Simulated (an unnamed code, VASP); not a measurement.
## BeS (honeycomb BeS, 1 layer): VASP beside the unnamed code

Wanted: the spread between two codes on one cell, functional and k mesh. The structure shown is the end of the unnamed-code relaxation below.

Method: plane waves, with VASP 6.6.1 beside it; PBE, in the unnamed code.

### 1. The starting structure

The cell holds 2 atoms: 1 S and 1 Be. Cell: a = 3.454 Å, b = 3.454 Å, c = 16.000 Å, α = 90.0°, β = 90.0°, γ = 120.0°. Vacuum lies along c.

### 2. The unnamed code: relaxation, PBE

The unnamed code runs on its default PAW (the set named soft_2) files.

This run makes the geometry at which the two programs are then compared.

input.yaml

```yaml
crystal:
  lattice:
    - [3.46, 0.0, 0.0]
    - [-1.73, 2.9964478971, 0.0]
    - [0.0, 0.0, 16.0]
  atoms:
    - { symbol: S, position: [0.6666666667, 0.3333333333, 0.5] }
    - { symbol: Be, position: [0.3333333333, 0.6666666667, 0.5] }
kpoints:
  mp_grid: { grid: [12, 12, 1] }
hamiltonian:
  xc: pbe
scf:
  occupations: { method: fermi_dirac, width: 0.05 }
  convergence: { dr2_threshold: 1.0e-08 }
efield:
  axis: 3
  dipole_correction: true
  ramp_position: 0.97
  ramp_width: 0.04
relax:
  f_tol: 0.01
  cell: { fix: [c, alpha, beta] }
output:
  write_potential: true
  write_density: true
  volumetric_format: npy
```

On the command line:

```sh
dft run input.yaml --threads 2 --pin off --max-ram 4096MiB --backend cpu --events-out ev --progress --plain --runs-dir out
```

Numbers of over 12 decimals in the logs are rounded to 6 here.

The program printed:

```text
Warning: relax.cell: scf.convergence.dr2_threshold = 1e-8 eV is looser than the 2e-10 eV advised for a relaxation that steers and ends on the stress (1e-10 eV for each atom of the cell: 2). What an SCF threshold leaves in a stress goes as its square root, and in the free energy as the threshold itself, and one threshold admits the most on a small cell: [figures from the program's tests cut] Set scf.convergence.dr2_threshold to 2e-10 eV or tighter. The threshold is an SCF's pass mark: one that does not reach it within its budget of iterations ends unconverged, or closes short of it on a stop that the run arms, and scf.convergence.dr2_threshold's page says what that costs each kind of run
Engine: dft, aarch64-unknown-linux-gnu
Pseudopotentials: kind: paw
Pseudopotential: S, paw, valence charge 6, recommended cutoff 420 eV (normal), S.paw
Pseudopotential: Be, paw, valence charge 2, recommended cutoff 420 eV (normal), Be.paw
Functional definition: PBE
  parameter kappa = 0.804
  parameter beta = 0.066725
  exchange = pbe_x(kappa = kappa, mu = beta*pi^2/3)
  correlation = pbe_c(beta = beta)
Crystal: 2 atoms, lattice volume = 165.883 Å³
Basis set: ecut = 420 eV, 3239 PW (Γ), exchange–correlation on 48×48×216 points (8 copies of the dense FFT grid, shifted against one another)
Bands: 8, of which v1, the nominal top of the filled ones, is band 4 counted from 1 (3 counted from 0)
Symmetry: 6 space group operations
k-points: 19 of 144 (time reversal used)
Non-local potential: S, projectors of the file, l = 0: 2, l = 1: 2, l = 2: 2
Non-local potential: Be, projectors of the file, l = 0: 2, l = 1: 2, l = 2: 1
PAW form: soft (Blöchl's): semilocal exchange-correlation on the pseudo side does not see the compensation charge
PAW one-centre angular grid: S, 110 points (default); XC on 64 Gauss nodes
PAW one-centre angular grid: Be, 110 points (default); XC on 64 Gauss nodes
Initial density: superposition of atomic densities (neutral atoms: chi_scale 0, normalization atom), corrected by the library's trained network
Initial wavefunctions: pseudopotential atomic-orbital guess
Functional: x = pbe(κ = 0.804, μ = 0.219515), c = pbe(β = 0.066725)
SCF iter   1: F=—  HF=-996.560928 eV  |F-HF|=—  |Δ(HF+E_count)|=         —  Δρ=9.22e-4  dr2=6.75e-3  ethr=1.77e-3  p=-0.000 e·Å  D=-4.03e-4 V/Å  ΔV_dip=0.01 eV  dr2_dipole=1.94e-7  V_vac-E_F(+/−)=3.73/3.72 eV  ⟨swp⟩=8.4  Hψ=1537  notcnv=0
efield: sawtooth ramp at fractional position 0.9700 (set: `efield.ramp_position`, or a place that a band, a saddle search or an elastic batch's reference lends), width 0.0400; the density the first Hamiltonian is built on has a dipole p = -0.000 e·Å; the dipole correction subtracts the counter field D = -4.03e-4 V/Å, which shifts the + side's vacuum level by +0.01 eV against the − side's; the planar-averaged density in the ramp window peaks in size at 4.8e-5 e/Å³
preconditioner: auto → none  [insulator: Δε(μ)=4.430 eV  Ē_g=11.257 eV  σ=0.050 eV  W_gap=1.00  n_scr=8 (ndim 8)  ℏωp=8.2 eV  f_vac=0.716  D(μ)=0.00/eV (n_scr^D=0)  ε∞_Penn≈1.5]
SCF iter   2: F=—  HF=-996.557390 eV  |F-HF|=—  |Δ(HF+E_count)|=   3.54e-3  Δρ=4.36e-4  dr2=8.64e-4  ethr=8.43e-5  p=-0.000 e·Å  D=-7.76e-5 V/Å  ΔV_dip=0.00 eV  dr2_dipole=5.25e-9  V_vac-E_F(+/−)=4.00/4.00 eV  ⟨swp⟩=2.8  Hψ=437  notcnv=0
SCF iter   3: F=—  HF=-996.557017 eV  |F-HF|=—  |Δ(HF+E_count)|=   3.73e-4  Δρ=1.19e-4  dr2=3.86e-5  ethr=1.08e-5  p=-0.000 e·Å  D=-1.97e-4 V/Å  ΔV_dip=0.00 eV  dr2_dipole=1.70e-7  V_vac-E_F(+/−)=4.16/4.16 eV  ⟨swp⟩=2.0  Hψ=250  notcnv=0
SCF iter   4: F=—  HF=-996.557051 eV  |F-HF|=—  |Δ(HF+E_count)|=   3.34e-5  Δρ=5.56e-5  dr2=1.09e-5  ethr=4.82e-7  p=0.000 e·Å  D=3.48e-4 V/Å  ΔV_dip=-0.01 eV  dr2_dipole=7.16e-7  V_vac-E_F(+/−)=4.19/4.19 eV  ⟨swp⟩=2.0  Hψ=300  notcnv=0
SCF iter   5: F=—  HF=-996.557052 eV  |F-HF|=—  |Δ(HF+E_count)|=   1.68e-6  Δρ=1.62e-5  dr2=1.05e-6  ethr=1.36e-7  p=-0.000 e·Å  D=-1.59e-4 V/Å  ΔV_dip=0.00 eV  dr2_dipole=1.49e-7  V_vac-E_F(+/−)=4.19/4.19 eV  ⟨swp⟩=2.2  Hψ=224  notcnv=0
SCF iter   6: F=—  HF=-996.557055 eV  |F-HF|=—  |Δ(HF+E_count)|=   2.20e-6  Δρ=8.10e-6  dr2=1.55e-7  ethr=1.31e-8  p=0.000 e·Å  D=5.00e-5 V/Å  ΔV_dip=-0.00 eV  dr2_dipole=1.55e-8  V_vac-E_F(+/−)=4.19/4.19 eV  ⟨swp⟩=2.3  Hψ=207  notcnv=0
SCF iter   7: F=—  HF=-996.557056 eV  |F-HF|=—  |Δ(HF+E_count)|=   9.77e-7  Δρ=2.76e-6  dr2=1.57e-8  ethr=1.94e-9  p=0.000 e·Å  D=1.51e-5 V/Å  ΔV_dip=-0.00 eV  dr2_dipole=1.38e-9  V_vac-E_F(+/−)=4.19/4.19 eV  ⟨swp⟩=2.5  Hψ=196  notcnv=0
[...]
preconditioner: auto → none  [insulator: Δε(μ)=4.475 eV  Ē_g=11.375 eV  σ=0.050 eV  W_gap=1.00  n_scr=8 (ndim 8)  ℏωp=8.2 eV  f_vac=0.707  D(μ)=0.00/eV (n_scr^D=0)  ε∞_Penn≈1.5]
SCF iter   2: F=—  HF=-996.557192 eV  |F-HF|=—  |Δ(HF+E_count)|=   1.10e-5  Δρ=2.32e-5  dr2=1.29e-6  ethr=1.54e-7  p=-0.000 e·Å  D=-2.15e-6 V/Å  ΔV_dip=0.00 eV  dr2_dipole=2.15e-11  V_vac-E_F(+/−)=4.20/4.20 eV  ⟨swp⟩=2.0  Hψ=228  notcnv=0
SCF iter   3: F=—  HF=-996.557191 eV  |F-HF|=—  |Δ(HF+E_count)|=   1.72e-6  Δρ=2.78e-6  dr2=9.45e-9  ethr=1.25e-10  p=0.000 e·Å  D=4.36e-6 V/Å  ΔV_dip=-0.00 eV  dr2_dipole=1.29e-10  V_vac-E_F(+/−)=4.19/4.19 eV  ⟨swp⟩=7.7  Hψ=940  notcnv=0
SCF iter   4: F=-996.557191 eV  HF=-996.557191 eV  |F-HF|=5.52e-9  |Δ(HF+E_count)|=   6.15e-9  Δρ=1.07e-6  dr2=6.10e-9  ethr=1.18e-10  p=-0.000 e·Å  D=-1.20e-5 V/Å  ΔV_dip=0.00 eV  dr2_dipole=8.09e-10  V_vac-E_F(+/−)=4.19/4.19 eV  ⟨swp⟩=6.3  Hψ=828  notcnv=0
SCF 2 converged in 4 iterations: F = -996.557191 eV  dr2 = 6.10e-9
relax step   2: F+E_penalty+E_count = -996.55719066 eV  Δ(F+E_penalty+E_count) = -1.349e-4 eV  max|allowed force component| = 2.506e-5 eV/Å  Δτ_max = 0.0000 Å  P = -0.040 GPa  Ω = 165.636 Å³  energy of the carried Pulay correction = +2.862e-6 eV  fix = [c, alpha, beta]  reactions: c +0.000 GPa  (4 SCF iters, accepted)
[...]
relax step   3: F+E_penalty+E_count = -996.55724875 eV  Δ(F+E_penalty+E_count) = -5.809e-5 eV  max|allowed force component| = 2.038e-5 eV/Å  Δτ_max = 0.0000 Å  P = +0.000 GPa  Ω = 165.343 Å³  energy of the carried Pulay correction = +6.255e-6 eV  fix = [c, alpha, beta]  reactions: c +0.000 GPa  (5 SCF iters, accepted)
[...]
relax step   4: F+E_penalty+E_count = -996.55724220 eV  Δ(F+E_penalty+E_count) = +6.554e-6 eV  max|allowed force component| = 2.282e-5 eV/Å  Δτ_max = 0.0000 Å  P = +0.000 GPa  Ω = 165.343 Å³  fix = [c, alpha, beta]  reactions: c +0.000 GPa  stress off target by 2.81e-4 GPa on what of the cell is left free  SCF on the basis re-selected at this cell (its energy is not comparable with the rows above)  (3 SCF iters)
basis re-selected at this cell: Δ(F+E_penalty+E_count) = +6.554e-6 eV, ΔP = -0.000 GPa vs the last step (what re-selecting the basis moved, of the pressure what is left beyond the Pulay correction that the steps carried, after the strain that the cell walked since its last selection, with what the two solves' SCF thresholds leave and, on support functions, any second-order correction that the steps lacked; it is no m [...]
SCF converged after 3 iterations
Free energy (F): -996.557242 eV
Harris-Foulkes:  -996.557242 eV  (|F-HF|=2.09e-10)
Internal energy: -996.557242 eV  (E = F + TS)
E sigma→0 (E₀):  -996.557242 eV
Fermi energy:    -2.251538 eV
Dipole field:    D = 0.000003 V/Å  (p = 0.000003 e·Å, saw-weighted, corrected)
Work function:   Φ+ = 4.1942 eV   Φ− = 4.1942 eV
Levels:          The Fermi level and band energies are counted from a zero that moves with the ramp; work functions are not
--- Per-component energies (eV) ---
  E_band       = -71.096594
  E_kinetic    = 126.800759
  E_local      = -1280.415060  (includes V_loc(G=0)·N_el)
  E_nonlocal   = 33.017629
  E_hartree    = 581.697219
  E_xc         = -116.329930
  E_vxc        = -107.410633  (∫ρ·V_xc dr)
  E_paw        = -660.017164  (= ΣΔE_a)
  E_vpaw       = -6.483827  (= ΣTr[D̂ρ^β])
  E_aug_tail   = 0.000001  (compensation charges beyond the density's cutoff)
  E_efield     = 0.000000  (sawtooth field / dipole correction)
  E_vefield    = -0.000004  (∫n·V_field dr)
  E_ewald      = 318.689303
  E_smearing   = -0.000000  (= −TS)
  E_closure    = 0.000000  (closes the sum)
  Σ components = -996.557242   (vs F -996.557242, Δ=0.00e0)
--- Forces (eV/Å), atoms counted from 1 ---
  atom   1  S      0.00000000     0.00000000     0.00002264
  atom   2  Be     0.00000000     0.00000000    -0.00002300
  max |Σ_I F_I| component: 3.68e-7 eV/Å
--- Stress (GPa, compression-positive) ---
        0.000281       0.000000       0.000000
        0.000000       0.000281      -0.000000
        0.000000      -0.000000       0.000014
  P = ⅓ Tr σ = 0.0002 GPa (0.002 kbar)
--- Band table (eV; the first three rows and the last of 19) ---
  k-point 0: bands = ["-16.6407", "-6.5327", "-5.0365", "-5.0365", "0.5042", "1.7690", "2.0661", "2.0866"]
  k-point 1: bands = ["-16.5855", "-6.4504", "-5.3945", "-5.1643", "0.6655", "1.8611", "1.9169", "2.3226"]
  k-point 2: bands = ["-16.4273", "-6.2451", "-6.2101", "-5.4772", "0.9998", "1.8167", "2.0833", "2.7375"]
  k-point 18: bands = ["-15.4512", "-8.3099", "-8.1652", "-4.4805", "0.1282", "3.6028", "4.9389", "5.2139"]
--- Relaxed structure (3 steps of the walk, 3 accepted, 1 SCFs on fresh bases) ---
  F+E_penalty+E_count = -996.55724220 eV   max|allowed force component| = 2.282e-5 eV/Å   (the final SCF, on the basis selected at the relaxed cell)
  cell:  # Å, volume = 165.3425 Å³
    - [3.454355, 0.0, 0]
    - [-1.727177, 2.991559, 0]
    - [0, 0, 16.0]
  atoms:
    - { symbol: S, position: [0.666667, 0.333333, 0.500000] }
    - { symbol: Be, position: [0.333333, 0.666667, 0.500000] }
```

Wall time 5.2 s (2 threads of Arm Neoverse V2, shared host); peak memory 0.38 GiB.

The column dr2 measures how far the density is from self-consistency, as an energy; F and HF (Harris–Foulkes) agree once it is small.

### 3. VASP: single point, PBE

The same cell, functional, mesh and smearing now go to VASP, with its own data sets.

Lines of VASP's logs that name or quote its potential files are left out.

INCAR

```
  PREC = Accurate
  ENCUT = 520
  EDIFF = 1E-6
  ISMEAR = -1
  SIGMA = 0.05
  LREAL = F
  LASPH = T
  NELM = 100
  ALGO = Normal
  ISIF = 2
  LWAVE = F
  LCHARG = T
  LDIPOL = T
  IDIPOL = 3
  DIPOL = 0.5 0.5 0.500
  GGA = PE
  LELF = T
  LVHAR = T
  LVACPOTAV = T
  NBANDS = 11
```

POSCAR

```
BeS
1.0
    3.4543548385      0.0000000000      0.0000000000
   -1.7271774192      2.9915590438      0.0000000000
    0.0000000000      0.0000000000     16.0000000000
S Be
1 1
Direct
    0.6666666667      0.3333333333      0.4999995161
    0.3333333333      0.6666666667      0.5000004839
```

KPOINTS

```
regular mesh
0
Gamma
  12 12 1
```

The projector-augmented-wave data sets are S and Be (PBE family, release 64).

On the command line:

```sh
mpirun -np 1 vasp_std > vasp.out
```

The program printed:

```text
[banner, memory and clock lines left out]
POSCAR found type information on POSCAR S Be
 POSCAR found :  2 types and       2 ions
 LDA part: xc-table for (Slater+PW92), standard interpolation
 POSCAR, INCAR and KPOINTS ok, starting setup
 FFT: planning ... GRIDC
 FFT: planning ... GRID_SOFT
 FFT: planning ... GRID
 WAVECAR not read
 entering main loop
N       E                     dE             d eps       ncg     rms          rms(c)
DAV:   1     0.507622067938E+02    0.50762E+02   -0.25141E+03   418   0.491E+02
DAV:   2    -0.296842539616E+01   -0.53731E+02   -0.48207E+02   576   0.942E+01
DAV:   3    -0.980302439371E+01   -0.68346E+01   -0.68120E+01   549   0.413E+01
DAV:   4    -0.995466910876E+01   -0.15164E+00   -0.15155E+00   608   0.745E+00
DAV:   5    -0.995605348418E+01   -0.13844E-02   -0.13842E-02   595   0.669E-01    0.507E+00
DAV:   6    -0.969416167188E+01    0.26189E+00   -0.37214E-01   560   0.242E+00    0.372E+00
DAV:   7    -0.961167029287E+01    0.82491E-01   -0.34364E-01   619   0.257E+00    0.108E+00
DAV:   8    -0.960663019324E+01    0.50401E-02   -0.21837E-02   586   0.652E-01    0.143E-01
DAV:   9    -0.960615125035E+01    0.47894E-03   -0.96049E-04   592   0.194E-01    0.772E-02
DAV:  10    -0.960539873748E+01    0.75251E-03   -0.96157E-04   532   0.121E-01    0.609E-02
DAV:  11    -0.960518802548E+01    0.21071E-03   -0.54390E-04   507   0.101E-01    0.564E-02
DAV:  12    -0.960558264885E+01   -0.39462E-03   -0.22310E-04   441   0.640E-02    0.512E-02
DAV:  13    -0.960566814485E+01   -0.85496E-04   -0.11688E-05   500   0.161E-02    0.231E-02
DAV:  14    -0.960586617842E+01   -0.19803E-03   -0.22980E-05   506   0.194E-02    0.301E-02
DAV:  15    -0.960598583088E+01   -0.11965E-03   -0.91351E-06   495   0.116E-02    0.717E-03
DAV:  16    -0.960608143251E+01   -0.95602E-04   -0.87910E-06   501   0.893E-03    0.923E-03
DAV:  17    -0.960610934350E+01   -0.27911E-04   -0.14679E-06   489   0.391E-03    0.118E-03
DAV:  18    -0.960611546261E+01   -0.61191E-05   -0.24586E-07   482   0.155E-03    0.164E-03
DAV:  19    -0.960611677540E+01   -0.13128E-05   -0.33153E-08   496   0.650E-04    0.824E-05
DAV:  20    -0.960611707165E+01   -0.29626E-06   -0.77726E-09   472   0.250E-04
   1 F= -.96061171E+01 E0= -.96061171E+01  d E =-.907925E-10
[... lines that VASP prints between these steps are left out, but for these:]
|                                                                             |
|           W    W    AA    RRRRR   N    N  II  N    N   GGGG   !!!           |
|           W    W   A  A   R    R  NN   N  II  NN   N  G    G  !!!           |
|           W    W  A    A  R    R  N N  N  II  N N  N  G       !!!           |
|           W WW W  AAAAAA  RRRRR   N  N N  II  N  N N  G  GGG   !            |
|           WW  WW  A    A  R   R   N   NN  II  N   NN  G    G                |
|           W    W  A    A  R    R  N    N  II  N    N   GGGG   !!!           |
|                                                                             |
|     Did not find any points to average over, which means that no vacuum     |
|     field-free region was found. Please increase the size of  your cell     |
|     in the dimension of the dipole correction to obtain accurate            |
|     workfunction values.                                                    |
|                                                                             |
```

[end of part 1 of 2]

[Lines on the potential files, build, host, timing and source positions are cut from VASP's logs without a mark.]

[Logs are printed without paths, hosts, clocks, repeated set-up lines and the standing remarks that a program may print on its own settings, such as how far it seeks lower states.]

[Hosts, paths, dates, database ids (printed as entryN), source tags and the programs' standing remarks are cut or masked in the printed files.]

[VASP runs that did not converge can be left out without a line of their own.]
